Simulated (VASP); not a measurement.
B2C:

```
CELL_PARAMETERS angstrom
2.93742 0.00000 0.00000
-1.46871 2.54388 0.00000
0.00000 0.00000 8.05161
ATOMIC_POSITIONS crystal
B 0.00000 0.00000 0.10919
B 0.00000 0.00000 0.60919
B 0.33333 0.66667 0.39083
B 0.66667 0.33333 0.89083
C 0.66667 0.33333 0.49999
C 0.33333 0.66667 0.99999
```

The cell was built by a generator and needn't be a form met in nature.

* Program: VASP 6.6.1
* Task: relaxation of cell and atoms
* Functional: PBE
* Potentials or basis: VASP PAW PBE potentials, release 64 (B, C)
* Cutoff: 520 eV
* k mesh: 7 × 7 × 2
* Occupations: gaussian, width 0.15 eV
* Spin: no spin polarisation

At the start: pressure -42.8 GPa; volume 10.03 Å³/atom.

Question: How do energy, volume and symmetry change on relaxing?

Answer: Over 12 steps the energy falls by 610.7 meV/atom and the volume is 6.46 Å³/atom (-35.6 %); space group P6_3mc (No. 186, to 0.05 Å).

The path:
| step | energy change (eV) | largest force (eV/Å) | pressure (GPa) | volume (Å³) |
| --- | --- | --- | --- | --- |
| 1 | 0.0000 | 1.7660 | -42.76 | 60.17 |
| 2 | -2.8358 | 2.0596 | 28.10 | 39.69 |
| 3 | -3.2816 | 0.7618 | -3.21 | 43.89 |
| 4 | -3.2805 | 0.8423 | -1.41 | 43.60 |
| 5 | -3.4006 | 0.5700 | -0.78 | 42.42 |
| 6 | -3.6045 | 0.3348 | 4.72 | 38.96 |
| 7 | -3.6213 | 0.2162 | -5.70 | 39.54 |
| 8 | -3.6494 | 0.2631 | -1.43 | 39.29 |
| 9 | -3.6604 | 0.1545 | 0.01 | 38.94 |
| 10 | -3.6618 | 0.1639 | 1.11 | 38.72 |
| 11 | -3.6624 | 0.1146 | -0.65 | 38.81 |
| 12 | -3.6645 | 0.0387 | 0.15 | 38.77 |

Final structure:
```
B C
1.0
     2.58807    0.00000    0.00000
    -1.29404    2.24134    0.00000
     0.00000    0.00000    6.68408
B C
4 2
Direct
  0.00000 0.00000 0.12115
  0.00000 0.00000 0.62115
  0.33333 0.66667 0.37766
  0.66667 0.33333 0.87766
  0.66667 0.33333 0.50118
  0.33333 0.66667 0.00118
```

Caveat: the k mesh is coarse (spacing up to 0.39 Å⁻¹), so the values aren't converged; the volume moved by over 15 % at a fixed basis, so the end points are rough; the relaxation stopped at a loose force limit of 0.08 eV/Å, so its end isn't a converged minimum.

Cost: the PBE cell relaxation behind this (6 atoms in its input) took 46 s of wall time on 2 MPI ranks of AMD EPYC 7R13 (Zen 3). Command: `mpirun -np 2 vasp_std > vasp.out`. The host was shared with other jobs, which can slow a run.
